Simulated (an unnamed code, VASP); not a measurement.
# Cross-check of ZnCl2 (1T-ZnCl2 bilayer, AA) between VASP and the unnamed code, part 2 of 2

Aim: how closely do two programs agree when they are given the same cell, functional and k mesh? Of the first pair: The structure shown is the start of the unnamed-code relaxation below; VASP solves that cell, so the two are compared at the walk's first step.

VASP 6.6.1 and the unnamed code.

So far: Set-up; the unnamed code: relaxation, LDA; VASP: single point, LDA, start cell, pair 1.

### 3. VASP: single point, LDA, start cell, pair 1 (continued)

Level of this step: LDA; plane waves and PAW (Cl, Zn) (VASP).

Numbers of over 12 decimals in the logs are rounded to 6 here.

From OUTCAR (step 3):

```text
ion  position               nearest neighbor table
   1  0.667  0.333  0.413-   5 2.20   5 2.20   5 2.20
   2  0.333  0.667  0.467-   5 2.20   5 2.20   5 2.20
   3  0.667  0.333  0.533-   6 2.20   6 2.20   6 2.20
   4  0.333  0.667  0.587-   6 2.20   6 2.20   6 2.20
   5  0.000  0.000  0.440-   1 2.20   1 2.20   1 2.20   2 2.20   2 2.20   2 2.20
   6  0.000  0.000  0.560-   3 2.20   3 2.20   3 2.20   4 2.20   4 2.20   4 2.20

  LATTYP: Found a hexagonal cell.
 ALAT       =     3.0643940000
 C/A-ratio  =    15.5409800437

 Subroutine GETGRP returns: Found 12 space group operations
 (whereof 12 operations were pure point group operations)

The static configuration has the point symmetry D_3d.

 Found     19 irreducible k-points:

   k-points           NKPTS =     19   k-points in BZ     NKDIM =     19   number of bands    NBANDS=     32

   dimension x,y,z NGX =    20 NGY =   20 NGZ =  320
   dimension x,y,z NGXF=    40 NGYF=   40 NGZF=  640

   ENCUT  =  400.0 eV  29.40 Ry    5.42 a.u.   5.00  5.00 77.66*2*pi/ulx,y,z

   NELECT =      52.0000    total number of electrons

 k-points in reciprocal lattice and weights: Automatic mesh
   0.00000000  0.00000000  0.00000000       0.007
   0.08333333  0.00000000  0.00000000       0.042
   0.16666667 -0.00000000  0.00000000       0.042
   0.25000000 -0.00000000  0.00000000       0.042
   0.33333333 -0.00000000  0.00000000       0.042
   0.41666667 -0.00000000  0.00000000       0.042
   0.50000000 -0.00000000  0.00000000       0.021
   0.08333333  0.08333333  0.00000000       0.042
   0.16666667  0.08333333  0.00000000       0.083
[...]
0.33333333  0.25000000  0.00000000       0.083
   0.33333333  0.33333333  0.00000000       0.014

 dipolmoment           0.000000      0.000000      0.000004 electrons x Angstroem

 average (electrostatic) potential at core
       1-102.9315       2-102.9344       3-102.9344       4-102.9314       5 -43.3655
       6 -43.3654

 E-fermi :  -1.7801

 k-point     1 :       0.0000    0.0000    0.0000
  band No.  band energies     occupation
    ...
     22      -4.9316      2.00000
     23      -4.0298      2.00000
     24      -4.0298      2.00000
     25      -3.9958      2.00000
     26      -3.9958      2.00000
     27       1.4545      0.00000
     28       1.7880      0.00000
     29       2.5006      0.00000
     30       2.6151      0.00000
     31       2.6225      0.00000
    ...

 k-point     2 :       0.0833    0.0000    0.0000
  band No.  band energies     occupation
    ...
     22      -5.0670      2.00000
     23      -4.4619      2.00000
     24      -4.4310      2.00000
     25      -4.0867      2.00000
     26      -4.0456      2.00000
     27       1.7206      0.00000
     28       1.9684      0.00000
     29       2.6624      0.00000
     30       2.7783      0.00000
     31       2.7894      0.00000
    ...

 k-point     3 :       0.1667   -0.0000    0.0000
  band No.  band energies     occupation
    ...
     22      -5.4379      2.00000
     23      -5.4000      2.00000
     24      -5.2871      2.00000
     25      -4.2147      2.00000
     26      -4.1593      2.00000
     27       2.2877      0.00000
     28       2.3903      0.00000
     29       3.0769      0.00000
     30       3.1392      0.00000
     31       3.2136      0.00000
    ...

  Total       23.8616202     23.8616192     16.4222937      0.0000000      0.0000000     -0.0000000
  in kB       98.7114825     98.7114787     67.9362484      0.0000000      0.0000000     -0.0000000
  external PRESSURE =      88.4530699 kB  Pullay stress =       0.0000000 kB

  energy-cutoff  :      400.00
  volume of cell :      387.30
      direct lattice vectors                 reciprocal lattice vectors
     3.064394000  0.000000000  0.000000000     0.326328795  0.188406021  0.000000000
    -1.532197000  2.653843000  0.000000000     0.000000000  0.376812042  0.000000000
     0.000000000  0.000000000 47.623686000     0.000000000  0.000000000  0.020997955

 POSITION                                       TOTAL-FORCE (eV/Angst)
 -----------------------------------------------------------------------------------
      1.53220      0.88461     19.65000         0.000000     -0.000000     -3.157891
     -0.00000      1.76923     22.26184        -0.000000      0.000000      3.145242
      1.53220      0.88461     25.36184         0.000000      0.000000     -3.145242
     -0.00000      1.76923     27.97369        -0.000000     -0.000000      3.157891
      0.00000      0.00000     20.95592         0.000000     -0.000000     -0.011858
      0.00000      0.00000     26.66776         0.000000     -0.000000      0.011858
 -----------------------------------------------------------------------------------
    total drift:                               -0.000000     -0.000000      0.000714

  FREE ENERGIE OF THE ION-ELECTRON SYSTEM (eV)
  ---------------------------------------------------
  free  energy   TOTEN  =       -16.3976407416 eV

  energy  without entropy=      -16.3976407416  energy(sigma->0) =      -16.39764074

 vacuum level on the upper side and lower side of the slab         2.555         2.555

 total charge
# of ion       s       p       d       tot
------------------------------------------
    1        1.608   3.616   0.000   5.224
    2        1.608   3.614   0.000   5.223
    3        1.608   3.614   0.000   5.223
    4        1.608   3.616   0.000   5.224
    5        0.542   0.695   9.985  11.222
    6        0.542   0.695   9.985  11.222
--------------------------------------------------
tot          7.517  15.851  19.969  43.337

[... 3 further parts left out ...]
```

### 4. Comparison

Known differences besides the potentials themselves: the two LDA forms differ slightly; the unnamed code cuts the interaction across the vacuum, VASP repeats the sheet with a dipole correction (LDIPOL); the cutoff is 420 eV in the unnamed code and 400 eV in VASP; VASP's log shows a relativistic correction to its local exchange, the unnamed code's none. Total energies have different zeros and are not compared.

Forces (eV/Å; atoms numbered as in POSCAR):

| atom | unnamed code x, y, z | VASP x, y, z |
| --- | --- | --- |
| Cl1 | 0.000, 0.000, -3.088 | 0.000, 0.000, -3.158 |
| Cl2 | 0.000, 0.000, 3.076 | 0.000, 0.000, 3.145 |
| Cl3 | 0.000, 0.000, -3.076 | 0.000, 0.000, -3.145 |
| Cl4 | 0.000, 0.000, 3.088 | 0.000, 0.000, 3.158 |
| Zn5 | 0.000, 0.000, -0.011 | 0.000, 0.000, -0.012 |
| Zn6 | 0.000, 0.000, 0.011 | 0.000, 0.000, 0.012 |

The forces differ by 33 meV/Å r.m.s., which is 2.2 % of the r.m.s. force of 1.486 eV/Å (both taken over all components). Where the cell holds vacuum, a pressure given here is an average over it and none of the material.

### 5. The unnamed code: relaxation, LDA

This run makes the geometry at which the two programs are then compared.

The structure compared here is the end of the unnamed-code relaxation.

This is the run of step 2 again, met here at its other cell.

### 6. VASP: single point, LDA, relaxed cell, pair 2

The same cell, functional (in two slightly different forms), mesh and smearing now go to VASP, with its own data sets.

File INCAR:

```
SYSTEM = ZnCl2
PREC = Accurate
ENCUT = 400
EDIFF = 1E-06
NELM = 120
ISMEAR = -1
SIGMA = 0.05
LREAL = .FALSE.
ALGO = Normal
GGA = CA
NBANDS = 32
LORBIT = 11
LWAVE = .FALSE.
LCHARG = .FALSE.
ISIF = 2
LDIPOL = .TRUE.
IDIPOL = 3
DIPOL = 0.5 0.5 0.5
LVHAR = .TRUE.
LASPH = .TRUE.
GGA_COMPAT = .FALSE.
EFERMI = MIDGAP
NELMDL = -8
KPAR = 2
```

File POSCAR:

```
ZnCl2
1.0
    3.4736096527      0.0000000000      0.0000000000
   -1.7368048264      3.0082342021      0.0000000000
    0.0000000000      0.0000000000     47.6236857556
Cl Zn
4 2
Direct
    0.6666666667      0.3333333333      0.4121830532
    0.3333333333      0.6666666667      0.4687661012
    0.6666666667      0.3333333333      0.5312338988
    0.3333333333      0.6666666667      0.5878169468
    0.0000000000      0.0000000000      0.4404650354
    0.0000000000      0.0000000000      0.5595349646
```

File KPOINTS:

```
Automatic mesh
0
Gamma
12 12 1
0 0 0
```

Potentials, in the order of the species: Cl and Zn (LDA family, release 64).

Started as:

```console
$ mpirun -np 2 vasp_std
```

The log of the run:

```text
[... set-up lines as in an earlier step ...]
 entering main loop
       N       E                     dE             d eps       ncg     rms          rms(c)
DAV:   1     0.392954654871E+03    0.39295E+03   -0.17651E+04  1328   0.105E+03
DAV:   2     0.454165815826E+02   -0.34754E+03   -0.33781E+03  1728   0.257E+02
DAV:   3    -0.181369086423E+02   -0.63553E+02   -0.63332E+02  1392   0.115E+02
DAV:   4    -0.201758194852E+02   -0.20389E+01   -0.20321E+01  1504   0.248E+01
[...]
DAV:  23    -0.193371694590E+02   -0.22446E-05   -0.25663E-07  1016   0.242E-03    0.613E-04
DAV:  24    -0.193371705337E+02   -0.10747E-05   -0.96708E-08  1008   0.317E-03    0.303E-04
DAV:  25    -0.193371711412E+02   -0.60746E-06   -0.35467E-08  1024   0.155E-03
   1 F= -.19337171E+02 E0= -.19337171E+02  d E =-.232022E-20
```

From OUTCAR (step 6):

```text
  Total        0.0138846      0.0138846     -0.0202884     -0.0000000      0.0000000     -0.0000000
  in kB        0.0447022      0.0447022     -0.0653193     -0.0000000      0.0000000     -0.0000000
  external PRESSURE =       0.0080284 kB  Pullay stress =       0.0000000 kB

 POSITION                                       TOTAL-FORCE (eV/Angst)
 -----------------------------------------------------------------------------------
      1.73680      1.00274     19.62968         0.000000      0.000000     -0.030648
     -0.00000      2.00549     22.32437        -0.000000     -0.000000      0.031000
      1.73680      1.00274     25.29932         0.000000     -0.000000     -0.031000
     -0.00000      2.00549     27.99401         0.000000     -0.000000      0.030648
      0.00000      0.00000     20.97657         0.000000     -0.000000     -0.004122
      0.00000      0.00000     26.64712         0.000000     -0.000000      0.004122
 -----------------------------------------------------------------------------------
    total drift:                               -0.000000      0.000000     -0.000000

  FREE ENERGIE OF THE ION-ELECTRON SYSTEM (eV)
  ---------------------------------------------------
  free  energy   TOTEN  =       -19.3371711412 eV

  energy  without entropy=      -19.3371711412  energy(sigma->0) =      -19.33717114

[... 1 part as in an earlier step ...]

[... 2 further parts left out ...]
[key lines of the parts left out:]
E-fermi :  -3.5224
```

### 7. Comparison

Both answers:

| quantity | unnamed code | VASP | difference |
| --- | --- | --- | --- |
| gap on the k mesh (eV) | 4.436 | 4.453 | -0.017 |

The largest component of a force difference here is 29 meV/Å. A gap on the mesh is an upper bound, since the band edges may lie between its points. Where the cell holds vacuum, a pressure given here is an average over it and none of the material.

### 8. Outcome

```json
{
  "r.m.s. force difference (single point, LDA, start cell, pair 1)": "2.2 % of the r.m.s. force",
  "r.m.s. force difference (single point, LDA, relaxed cell, pair 2)": "14 meV/Å"
}
```

What this shows: The r.m.s. force difference is 14 meV/Å (single point, LDA, relaxed cell, pair 2), beyond the 12 meV/Å picked in this series as the mark of a large difference. What causes the difference of the single point, LDA, relaxed cell, pair 2 pair stays open here. Such differences can come from data sets, numerical settings and the points named under the comparisons, not from the functional's error against experiment.

[Lines on the potential files, build, host, timing and source positions are cut from VASP's logs without a mark.]

[Logs are printed without paths, hosts, clocks, repeated set-up lines and the standing remarks that a program may print on its own settings, such as how far it seeks lower states.]

[Hosts, paths, dates, database ids (printed as entryN), source tags and the programs' standing remarks are cut or masked in the printed files.]

[VASP runs that did not converge can be left out without a line of their own.]
